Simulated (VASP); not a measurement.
# Li3Tm (P4/mmm) in VASP: notebook, part 2 of 2

VASP 6.6.1. Earlier steps stand in the parts before.

## 4. Relaxation of cell and atoms, PBE

INCAR reads:

```
SYSTEM = Li3Tm
ALGO = Normal ; EDIFF = 1E-7
EDIFFG = -0.04 ; ENCUT = 750
GGA = PE ; GGA_COMPAT = .False.
IBRION = 2 ; ISIF = 3
ISMEAR = 0 ; LASPH = .True.
LCHARG = .False. ; LMAXMIX = 6
LREAL = .False. ; LWAVE = .False.
NELM = 200 ; NELMIN = 4
NSW = 90 ; PREC = Accurate
SIGMA = 0.1
```

KPOINTS reads:

```
k-points
0
Gamma
  6 6 4
  0 0 0
```

POSCAR reads:

```
Li3Tm
1.0
    2.9533700200      0.0000000000      0.0000000000
    0.0000000000      2.9533700200      0.0000000000
    0.0000000000      0.0000000000      7.1104774100
Li Tm
3 1
Direct
    0.5000000000      0.5000000000      0.0000000000
    0.0000000000      0.0000000000      0.3221161500
    0.0000000000      0.0000000000      0.6778838500
    0.5000000000      0.5000000000      0.5000000000
```

Potentials or basis: VASP PAW PBE potentials, release 64 (Li_sv, Tm_3), 4f in core.

Launch:

```sh
$ cat potpaw_PBE.64/Li_sv/POTCAR potpaw_PBE.64/Tm_3/POTCAR > POTCAR
$ mpirun -np 1 vasp_std > vasp.out
```

OUTCAR:

```text
SYSTEM = Li3Tm
   EDIFF = 1E-7
   EDIFFG = -0.04
   ENCUT = 750
   GGA = PE
   IBRION = 2
   ISIF = 3
   ISMEAR = 0
   LASPH = .True.
   LREAL = .False.
   NELM = 200
   NELMIN = 4
   NSW = 90
   PREC = Accurate

 ion  position               nearest neighbor table
   1  0.500  0.500  0.000-
   2  0.000  0.000  0.322-   4 2.44   4 2.44   4 2.44   4 2.44   3 2.53
   3  0.000  0.000  0.678-   4 2.44   4 2.44   4 2.44   4 2.44   2 2.53
   4  0.500  0.500  0.500-   2 2.44   3 2.44   2 2.44   3 2.44   2 2.44   3 2.44   2 2.44   3 2.44

  LATTYP: Found a simple tetragonal cell.
 ALAT       =     2.9533700200
 C/A-ratio  =     2.4075809539

  Lattice vectors:

 A1 = (   2.9533700200,   0.0000000000,   0.0000000000)
 A2 = (   0.0000000000,   2.9533700200,   0.0000000000)
 A3 = (   0.0000000000,   0.0000000000,   7.1104774100)

Analysis of symmetry for initial positions (statically):
=====================================================================
 Subroutine PRICEL returns:
 Original cell was already a primitive cell.

 Routine SETGRP: Setting up the symmetry group for a
 simple tetragonal supercell.

 Subroutine GETGRP returns: Found 16 space group operations
 (whereof 16 operations were pure point group operations)
 out of a pool of 16 trial point group operations.

The static configuration has the point symmetry D_4h.

[... 288 lines left out ...]
      2     -43.0635      2.00000
      3     -43.0540      2.00000
      4     -22.8435      2.00000
      5     -22.4727      2.00000
      6     -22.4727      2.00000
      7      -2.4162      2.00000
      8      -0.0685      2.00000
      9       1.1204      2.00000
     10       2.3340      1.99779
     11       3.9355      0.00000
     12       7.1655      0.00000
     13       7.1655      0.00000
[... 356 lines left out ...]
      2     -43.0749      2.00000
      3     -43.0482      2.00000
      4     -23.3438      2.00000
      5     -22.7366      2.00000
      6     -22.3927      2.00000
      7       0.6748      2.00000
      8       1.0810      2.00000
      9       1.7370      2.00000
     10       2.6180      0.33921
     11       3.0417      0.00000
     12       3.1873      0.00000
     13       6.1803      0.00000

 [... further k-points ...]

[... ionic steps 4 to 9 ...]

--------------------------------------- Ionic step       10  -------------------------------------------

 number of electron      17.9999974 magnetization

------------------------ aborting loop because EDIFF is reached ----------------------------------------
[... 71 lines left out ...]
--------------------------------------- Ionic step       12  -------------------------------------------

 number of electron      17.9999992 magnetization

 Free energy of the ion-electron system (eV)
  ---------------------------------------------------
  ext. energy  EPLUGINS =         0.00000000
  ---------------------------------------------------
  free energy    TOTEN  =        -9.74108875 eV

  energy without entropy =       -9.72959656  energy(sigma->0) =       -9.73534266

 E-fermi :   1.4178     XC(G=0):  -8.0566

 val. band max:        1.4124496036   @ k =   0.1667   0.1667   0.5000
 cond. band min:       1.4231849151   @ k =   0.5000   0.3333   0.5000
 fundamental gap:      0.0107353115
 Fermi energy:         1.4178219517

 k-point     1 :       0.0000    0.0000    0.0000
  band No.  band energies     occupation
      1     -45.0328      2.00000
      2     -44.5891      2.00000
      3     -44.5884      2.00000
      4     -24.5271      2.00000
      5     -24.3789      2.00000
      6     -24.3789      2.00000
      7      -3.2126      2.00000
      8      -0.9678      2.00000
      9      -0.0082      2.00000
     10       1.3918      1.28723
     11       2.8326      0.00000
     12       4.8771      0.00000
     13       4.8771      0.00000
[... 399 lines left out ...]
  FREE ENERGIE OF THE ION-ELECTRON SYSTEM (eV)
  ---------------------------------------------------
  free  energy   TOTEN  =        -9.7410887541 eV

  energy  without entropy=       -9.7295965582  energy(sigma->0) =       -9.73534266

 reached required accuracy - stopping structural energy minimisation
```

OSZICAR:

```text
N       E                     dE             d eps       ncg     rms          rms(c)
DAV:   1     0.970235050737E+02    0.97024E+02   -0.10497E+04   780   0.182E+03
DAV:   2     0.123405108023E+02   -0.84683E+02   -0.81652E+02   825   0.443E+02
DAV:   3    -0.545992355901E+01   -0.17800E+02   -0.16878E+02  1507   0.865E+01
[... 155 lines left out ...]
DAV:   6    -0.974106591199E+01   -0.23134E-04   -0.51241E-04  1396   0.140E-01    0.314E-02
DAV:   7    -0.974108331361E+01   -0.17402E-04   -0.53071E-05  1234   0.477E-02    0.134E-02
DAV:   8    -0.974108804176E+01   -0.47282E-05   -0.84596E-06  1420   0.209E-02    0.660E-03
DAV:   9    -0.974108877905E+01   -0.73729E-06   -0.46528E-07   931   0.499E-03    0.108E-03
DAV:  10    -0.974108875407E+01    0.24974E-07   -0.95318E-08   494   0.340E-03
  12 F= -.97410888E+01 E0= -.97353427E+01  d E =-.974138E-01
```

CONTCAR:

```text
Li3Tm
   1.00000000000000
     3.4129516747816799   -0.0000000000000000   -0.0000000000000000
     0.0000000000000000    3.4129516747816799    0.0000000000000000
     0.0000000000000000    0.0000000000000000    7.7246534688201454
  Li              Tm
     3     1
Direct
     0.5000000000000000    0.5000000000000000    0.0000000000000000
     0.0000000000000000    0.0000000000000000    0.2150007051540823
     0.0000000000000000    0.0000000000000000    0.7849992948459179
     0.5000000000000000    0.5000000000000000    0.5000000000000000

  0.00000000E+00  0.00000000E+00  0.00000000E+00
  0.00000000E+00  0.00000000E+00  0.00000000E+00
  0.00000000E+00  0.00000000E+00  0.00000000E+00
  0.00000000E+00  0.00000000E+00  0.00000000E+00
```

Wall time 3.8 min (1 thread of Intel Xeon 6975P-C (Granite Rapids), shared host); peak memory 0.25 GiB.

What came out:

```
Free energy                           : -9.7411 eV
Relaxed volume                        : 22.49 Å³/atom
Relaxed cell                          : a = 3.413 Å, b = 3.413 Å, c = 7.725 Å, α = 90.00°, β = 90.00°, γ = 90.00°
Space group after relaxing (to 0.1 Å) : P4/mmm (No. 123)
Energy gained by relaxing             : 933.0 meV/atom
Ionic steps                           : 12
Pressure after relaxing               : -0.1 GPa
Largest force after relaxing          : 0.038 eV/Å
Band gap on the k mesh                : zero (bands 9 and 10 overlap by 0.78 eV)
```

Forces on the atoms (eV/Å):
```
Li   0.000  0.000  0.000
Li   0.000  0.000 -0.038
Li   0.000  0.000  0.038
Tm   0.000  0.000  0.000
```

The path:
```
step  energy change (eV)  largest force (eV/Å)  pressure (GPa)  volume (Å³)
   1              0.0000                3.2627           24.41        62.02
   2             -2.7270                1.4730            5.44        85.69
   3             -3.1874                0.8679            0.74        99.94
   4             -3.2400                0.6647           -0.68       106.30
   5             -3.2420                0.6352           -0.88       107.35
   6             -3.2998                0.6224           -0.76       105.25
   7             -3.4545                0.5753           -0.28        99.13
   8             -3.6459                0.4118            1.29        87.61
   9             -3.1110                0.6587            9.35        67.32
  10             -3.6344                0.4258            1.97        85.00
  11             -3.7051                0.2299            0.87        87.41
  12             -3.7318                0.0376           -0.13        89.98
```

Final structure:
```xyz
4
Lattice="3.4130 0.0000 0.0000 0.0000 3.4130 0.0000 0.0000 0.0000 7.7247" Properties=species:S:1:pos:R:3 pbc="T T T"
Li    1.7065    1.7065    0.0000
Li    0.0000    0.0000    1.6608
Li    0.0000    0.0000    6.0638
Tm    1.7065    1.7065    3.8623
```

Levels at points of the mesh, in eV from the Fermi level:
```
           k point  band 6  band 7  band 8  band 9  band 10  band 11  band 12  band 13
(0.00, 0.00, 0.00)  -25.80   -4.63   -2.39   -1.43    -0.03     1.41     3.46     3.46
(0.50, 0.00, 0.00)  -25.77   -2.18   -0.87   -0.64     0.21     0.27     0.34     2.79
(0.50, 0.50, 0.00)  -25.87   -1.37    0.18    0.18     0.68     0.68     1.51     3.44
(0.00, 0.00, 0.50)  -25.80   -4.51   -2.98   -0.53    -0.02     0.91     3.39     3.39
(0.50, 0.00, 0.50)  -25.77   -2.00   -1.16   -0.61    -0.20     0.30     0.66     2.80
(0.50, 0.50, 0.50)  -25.87   -1.37   -0.24   -0.24     1.49     2.00     2.51     2.51
```

Caveat: the volume moved by over 15 % at a fixed basis, so the end points are rough; spin-orbit coupling is left out, which moves the levels of the heavy elements; the 4f electrons are frozen in the core, so they carry no moment and show no levels. Spin polarisation is off, so any magnetic state and its effect on volume and gap are missing.

## 5. Single point, PBE

This run uses another cell than the first one, of 22.25 Å³/atom.

INCAR reads:

```
PREC = Accurate ; ENCUT = 750
EDIFF = 1E-6 ; ISMEAR = 0
SIGMA = 0.1 ; LREAL = False
LASPH = True ; NELM = 200
ALGO = Normal ; ISIF = 2
LWAVE = False ; LCHARG = False
GGA = PE ; NBANDS = 17
GGA_COMPAT = False ; LMAXMIX = 6
```

KPOINTS reads:

```
regular mesh
0
Gamma
  14 14 6
```

POSCAR reads:

```
Li3Tm
1.0
    3.4488837935      0.0000000000      0.0000000000
    0.0000000000      3.4488837935      0.0000000000
    0.0000000000      0.0000000000      7.4821623017
Li Tm
3 1
Direct
    0.5000000000      0.5000000000      0.0000000000
    0.0000000000      0.0000000000      0.2116960069
    0.0000000000      0.0000000000      0.7883039931
    0.5000000000      0.5000000000      0.5000000000
```

Potentials or basis: VASP PAW PBE potentials, release 64 (Li_sv, Tm_3), 4f in core.

Launch:

```sh
$ cat potpaw_PBE.64/Li_sv/POTCAR potpaw_PBE.64/Tm_3/POTCAR > POTCAR
$ mpirun -np 1 vasp_std > vasp.out
```

OUTCAR:

```text
PREC = Accurate
   ENCUT = 750
   EDIFF = 1E-6
   ISMEAR = 0
   LREAL = False
   LASPH = True
   NELM = 200
   ISIF = 2
   GGA = PE

 ion  position               nearest neighbor table
   1  0.500  0.500  0.000-
   2  0.000  0.000  0.212-
   3  0.000  0.000  0.788-
   4  0.500  0.500  0.500-

  LATTYP: Found a simple tetragonal cell.
 ALAT       =     3.4488837935
 C/A-ratio  =     2.1694445942

  Lattice vectors:

 A1 = (   3.4488837935,   0.0000000000,   0.0000000000)
 A2 = (   0.0000000000,   3.4488837935,   0.0000000000)
 A3 = (   0.0000000000,   0.0000000000,   7.4821623017)

Analysis of symmetry for initial positions (statically):
=====================================================================
 Subroutine PRICEL returns:
 Original cell was already a primitive cell.

 Routine SETGRP: Setting up the symmetry group for a
 simple tetragonal supercell.

 Subroutine GETGRP returns: Found 16 space group operations
 (whereof 16 operations were pure point group operations)
 out of a pool of 16 trial point group operations.

The static configuration has the point symmetry D_4h.

Analysis of symmetry for dynamics (positions and initial velocities):
=====================================================================
 Subroutine PRICEL returns:
 Original cell was already a primitive cell.

 Routine SETGRP: Setting up the symmetry group for a
 simple tetragonal supercell.

 Subroutine GETGRP returns: Found 16 space group operations
 (whereof 16 operations were pure point group operations)
 out of a pool of 16 trial point group operations.

The dynamic configuration has the point symmetry D_4h.

 Subroutine INISYM returns: Found 16 space group operations
 (whereof 16 operations are pure point group operations),
 and found     1 'primitive' translations

[... 119 lines left out ...]
  volume/ion in A,a.u.               =      22.25       150.15
  Fermi-wavevector in a.u.,A,eV,Ry     =   0.960958  1.815947 12.564159  0.923440
  Thomas-Fermi vector in A             =   2.090287
   LORBIT       =      0    0 simple, 1 ext, 2 COOP (PROOUT), +10 PAW based schemes
   GGA     = PE    functional components
   LHFCALC =     F    Hartree Fock is set to
   AEXX    =    0.0000 exact exchange contribution
   IVDW    =     0    specifies the selected vdW correction
   LEPSILON=     F    determine dielectric tensor
   LRPA    =     F    only Hartree local field effects (RPA)
 non-spin polarized calculation
 Gauss-broadening in eV      SIGMA  =   0.10
  energy-cutoff  :      750.00
  volume of cell :       89.00
 maximum number of plane-waves:      4180
 NGX is ok and might be reduce to    32
   NGX = 15   NGY = 15   NGZ = 33

 number of electron      18.0000009 magnetization

 Free energy of the ion-electron system (eV)
  ---------------------------------------------------
  ext. energy  EPLUGINS =         0.00000000
  ---------------------------------------------------
  free energy    TOTEN  =        -9.74340398 eV

  energy without entropy =       -9.72639160  energy(sigma->0) =       -9.73489779

 E-fermi :   1.4536     XC(G=0):  -8.0967

 val. band max:        1.4260852204   @ k =   0.2143   0.0000   0.5000
 cond. band min:       1.4556068447   @ k =   0.3571   0.0000   0.3333
 fundamental gap:      0.0295216243
 Fermi energy:         1.4535653278

 k-point     1 :       0.0000    0.0000    0.0000
  band No.  band energies     occupation
      1     -44.9317      2.00000
      2     -44.5190      2.00000
      3     -44.5174      2.00000
      4     -24.5103      2.00000
      5     -24.3708      2.00000
      6     -24.3708      2.00000
[... 457 lines left out ...]
      4     -24.6187      2.00000
      5     -24.4717      2.00000
      6     -24.4692      2.00000
[... 9 lines left out ...]
     16       7.5234      0.00000
     17       7.9880      0.00000

 [... further k-points ...]

------------------------ aborting loop because EDIFF is reached ----------------------------------------

  FORCE on cell =-STRESS in cart. coord.  units (eV):
  Direction    XX          YY          ZZ          XY          YZ          ZX
  --------------------------------------------------------------------------------------
  -------------------------------------------------------------------------------------
  Total        0.0477035      0.0477035      0.0215806      0.0000000      0.0000000     -0.0000000
  in kB        0.8587699      0.8587699      0.3884998      0.0000000      0.0000000     -0.0000000
  external PRESSURE =       0.7020132 kB  Pullay stress =       0.0000000 kB

 VOLUME and BASIS-vectors are now :
 -----------------------------------------------------------------------------
  energy-cutoff  :      750.00
  volume of cell :       89.00
      direct lattice vectors                 reciprocal lattice vectors
     3.448883793  0.000000000  0.000000000     0.289948882  0.000000000  0.000000000
     0.000000000  3.448883793  0.000000000     0.000000000  0.289948882  0.000000000
     0.000000000  0.000000000  7.482162302     0.000000000  0.000000000  0.133651204

 POSITION                                       TOTAL-FORCE (eV/Angst)
 -----------------------------------------------------------------------------------
      1.72444      1.72444      0.00000         0.000000      0.000000      0.000000
      0.00000      0.00000      1.58394         0.000000     -0.000000     -0.013119
      0.00000      0.00000      5.89822         0.000000      0.000000      0.013119
      1.72444      1.72444      3.74108         0.000000      0.000000      0.000000
 -----------------------------------------------------------------------------------
    total drift:                                0.000000     -0.000000     -0.000000

  FREE ENERGIE OF THE ION-ELECTRON SYSTEM (eV)
  ---------------------------------------------------
  free  energy   TOTEN  =        -9.7434039817 eV

  energy  without entropy=       -9.7263916036  energy(sigma->0) =       -9.73489779
```

Wall time 2.9 min (1 thread of Intel Xeon 6975P-C (Granite Rapids), shared host); peak memory 0.51 GiB.

What came out:

| Property | Result |
| --- | --- |
| Free energy | -9.7434 eV |
| Pressure | 0.1 GPa |
| Largest force | 0.013 eV/Å |
| Band gap on the k mesh | zero (bands 9 and 10 overlap by 0.87 eV) |

Forces in eV/Å, atoms in the order of the input:
```
Li   0.000  0.000  0.000
Li   0.000  0.000 -0.013
Li   0.000  0.000  0.013
Tm   0.000  0.000  0.000
```

Caveat: spin-orbit coupling is left out, which moves the levels of the heavy elements; the 4f electrons are frozen in the core, so they carry no moment and show no levels.

## 6. Single point, PBE

This run uses another cell than the first one, of 22.25 Å³/atom.

INCAR reads:

```
SYSTEM = Li3Tm
  PREC = Accurate
  ENCUT = 750
  EDIFF = 1E-6
  ISMEAR = 0
  SIGMA = 0.1
  LREAL = .False.
  LASPH = .True.
  NELM = 200
  ALGO = Normal
  ISIF = 2
  LWAVE = .False.
  LCHARG = .False.
  GGA = PE
  NBANDS = 17
  GGA_COMPAT = .False.
  LMAXMIX = 6
```

KPOINTS reads:

```
Automatic mesh
0
Gamma
  14 14 6
  0 0 0
```

POSCAR is that of step 5.

Potentials or basis: VASP PAW PBE potentials, release 64 (Li_sv, Tm_3), 4f in core.

Launch:

```sh
$ cat potpaw_PBE.64/Li_sv/POTCAR potpaw_PBE.64/Tm_3/POTCAR > POTCAR
$ mpirun -np 1 vasp_std > vasp.out
```

It took 2.7 min on 1 thread of Intel Xeon 6975P-C (Granite Rapids), shared host; peak memory 0.51 GiB.

Results (log left out):

```yaml
Free_energy: -9.7434 eV
Pressure: 0.1 GPa
Largest_force: 0.013 eV/Å
Band_gap_on_the_k_mesh: zero (bands 9 and 10 overlap by 0.87 eV)
```

Forces on the atoms (eV/Å):
```
Li   0.000  0.000  0.000
Li   0.000  0.000 -0.013
Li   0.000  0.000  0.013
Tm   0.000  0.000  0.000
```

Levels at points of the mesh, in eV from the Fermi level:
```csv
k point,band 7,band 8,band 9,band 10,band 11,band 12
"(0.00, 0.00, 0.00)",-4.61,-2.31,-1.32,0.03,1.61,3.36
"(0.50, 0.00, 0.00)",-2.23,-0.94,-0.58,0.24,0.32,0.39
"(0.50, 0.50, 0.00)",-1.31,0.18,0.18,0.53,0.53,1.38
"(0.00, 0.00, 0.50)",-4.47,-2.98,-0.41,0.03,1.17,3.26
"(0.50, 0.00, 0.50)",-2.02,-1.21,-0.67,-0.23,0.44,0.71
"(0.50, 0.50, 0.50)",-1.31,-0.33,-0.33,1.37,1.93,1.93
```

Caveat: spin-orbit coupling is left out, which moves the levels of the heavy elements; the 4f electrons are frozen in the core, so they carry no moment and show no levels. Spin polarisation is off, so any magnetic state and its effect on volume and gap are missing.

## 7. Overview

```tsv
task	cell	k mesh	gap on the mesh (eV)	pressure (GPa)	largest force (eV/Å)
single point	a = 2.953, b = 2.953, c = 7.110 Å, 4 atoms, atomic positions A	6 × 6 × 4	none	24.4	3.26
single point	a = 3.418, b = 3.418, c = 7.646 Å, 4 atoms, atomic positions B	6 × 6 × 4	none	-0.1	0.01
relaxation of cell and atoms	relaxed from a = 2.953, b = 2.953, c = 7.110 Å, 4 atoms, atomic positions A	6 × 6 × 4	none	-0.1	0.04
single point	a = 3.449, b = 3.449, c = 7.482 Å, 4 atoms, atomic positions C	14 × 14 × 6	none	0.1	0.01
```

Alike in all rows: level PBE; potentials or basis VASP PAW PBE potentials, release 64 (Li_sv, Tm_3), 4f in core; no spin polarisation; cutoff (eV) 750; smearing gaussian 0.1 eV.

Caveats: spin-orbit coupling is left out, which moves the levels of the heavy elements; the 4f electrons are frozen in the core, so they carry no moment and show no levels; the stress differs along the axes, from 18 to 28 GPa (at least some runs); forces of over 1 eV/Å act on the atoms, so gaps and moduli don't describe the material at rest (at least some runs); the volume moved by over 15 % at a fixed basis, so the end points are rough (at least some runs).

Absolute energies hang on the potentials; compare differences alone.

The gap in the log of VASP goes by the Fermi energy; the results here count the filled bands.